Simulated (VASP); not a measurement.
An input for the unnamed code (written as the equivalent of a VASP run, and not itself run):

Unnamed-code input:
```yaml
crystal:
  lattice:
    - [3.9964400, 0.0000000, 0.0000000]
    - [0.0000000, 3.9964400, 0.0000000]
    - [0.0000000, 0.0000000, 6.4258600]
  atoms:
    - { symbol: Mn, position: [0.0000000, 0.0000000, 0.0000000], spin: 4 }
    - { symbol: Mn, position: [0.5000000, 0.5000000, 0.0000000], spin: 4 }
    - { symbol: Mn, position: [0.5000000, 0.0000000, 0.2897000], spin: 4 }
    - { symbol: Mn, position: [0.0000000, 0.5000000, 0.7103000], spin: 4 }
    - { symbol: Sb, position: [0.5000000, 0.0000000, 0.7207000] }
    - { symbol: Sb, position: [0.0000000, 0.5000000, 0.2793000] }
kpoints:
  mp_grid: { grid: [3, 3, 2] }
hamiltonian:
  xc: pbesol
  pseudopotentials: { kind: paw }
magnetization: { spin_polarized: true }
scf:
  occupations: { method: gaussian, width: 0.1 }
  max_iter: 100
output: { forces: true, stress: true, eigenvalues: true }
```

**Question.** Write the VASP files for the same calculation (PBEsol).

**Answer.** This is not unique; one that fits is 
### POSCAR
```
Mn2Sb
1
    3.9964400000     0.0000000000     0.0000000000
    0.0000000000     3.9964400000     0.0000000000
    0.0000000000     0.0000000000     6.4258600000
Mn Sb
4 2
Direct
  0.0000000000   0.0000000000   0.0000000000
  0.5000000000   0.5000000000   0.0000000000
  0.5000000000   0.0000000000   0.2897000000
  0.0000000000   0.5000000000   0.7103000000
  0.5000000000   0.0000000000   0.7207000000
  0.0000000000   0.5000000000   0.2793000000
```

File KPOINTS:
```
K-points
0
gamma
 3 3 2
0 0 0
```

INCAR:
```
SYSTEM = Mn2Sb
PREC = Accurate
ENCUT = 300
EDIFF = 1E-6
NELM = 100
ALGO = Normal
LREAL = .FALSE.
LASPH = .TRUE.
ISMEAR = 0
SIGMA = 0.1
GGA = PS
LMAXMIX = 4
LWAVE = .FALSE.
LCHARG = .FALSE.
ISIF = 2
ISPIN = 2
MAGMOM = 4.0 4.0 4.0 4.0 0.0 0.0
LORBIT = 11
```

POTCAR, in this order: Mn_pv Sb (PBE.64 set). Program: vasp_std.

Limits of the translation: each code has its own PAW files, so the cut-off isn't converted (ENCUT is set for VASP's; basis.ecutwfc is left out, and the unnamed code then takes the one that its files recommend); the unnamed code stops its SCF on the density residual and VASP on the energy change (EDIFF).

The structure comes from a measured Mn2Sb entry (P4/nmm) of the Crystallography Open Database, whose conditions weren't checked. The cell was not relaxed at this level, and its volume differs by -5.9 % from the start's. The k-mesh is coarse (spacing up to 0.52 per Å, 2π included), so the numbers may not be converged in it.
